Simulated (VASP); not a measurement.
VASP input:

POSCAR:
```
MnSb
1.0
  1.9519575609  -3.3808897382   0.0000000000
  1.9519575609   3.3808897382   0.0000000000
  0.0000000000   0.0000000000   5.2828876825
Mn Sb
2 2
Cart
  1.9519575609   3.3808897382   2.6414438413
  1.9519575609   3.3808897382   5.2828876825
  1.9519575609   1.1269655000   1.3207219206
  1.9519575609  -1.1269655000   3.9621657619
```

### KPOINTS
```
Automatic mesh
0
Gamma
10 10 7
0 0 0
```

### INCAR
```
SYSTEM = MnSb
PREC = Accurate
ENCUT = 520
EDIFF = 1E-7
NELM = 100
ALGO = Normal
LREAL = .FALSE.
LASPH = .TRUE.
ISMEAR = -5
LMAXMIX = 4
ISPIN = 2
MAGMOM = 2.1 2.1 -0.1 -0.1
LORBIT = 11
LWAVE = .FALSE.
LCHARG = .TRUE.
NEDOS = 601
ISIF = 2
LEFG = .TRUE.
```

POTCAR, in this order: Mn_pv Sb (LDA.64 set). Program: vasp_std.

**Question.** Write an equivalent input for the unnamed code.

**Answer.** One equivalent input (not run):
Unnamed-code input:
```yaml
crystal:
  lattice:
    - [1.9519576, -3.3808897, 0.0000000]
    - [1.9519576, 3.3808897, 0.0000000]
    - [0.0000000, 0.0000000, 5.2828877]
  atoms:
    - { symbol: Mn, position: [0.0000000, 1.0000000, 0.5000000], spin: 2.1 }
    - { symbol: Mn, position: [0.0000000, 1.0000000, 1.0000000], spin: 2.1 }
    - { symbol: Sb, position: [0.3333330, 0.6666670, 0.2500000], spin: -0.1 }
    - { symbol: Sb, position: [0.6666670, 0.3333330, 0.7500000], spin: -0.1 }
kpoints:
  mp_grid: { grid: [10, 10, 7] }
hamiltonian:
  xc: lda
  pseudopotentials: { kind: paw }
magnetization: { spin_polarized: true }
scf:
  occupations: { method: tetrahedron }
  max_iter: 100
output: { forces: true, stress: true, eigenvalues: true }
```
Limits of the translation: each code has its own PAW files, so the cut-off isn't converted (ENCUT is set for VASP's; basis.ecutwfc is left out, and the unnamed code then takes the one that its files recommend); the unnamed code stops its SCF on the density residual and VASP on the energy change (EDIFF); the unnamed code's lda is the Perdew-Wang form, while the LDA potentials of VASP carry Perdew-Zunger's; the field gradients of LEFG aren't asked of the other code.

The compound is MnSb in the NiAs type structure. It was relaxed first, which changed the volume by -18 %.
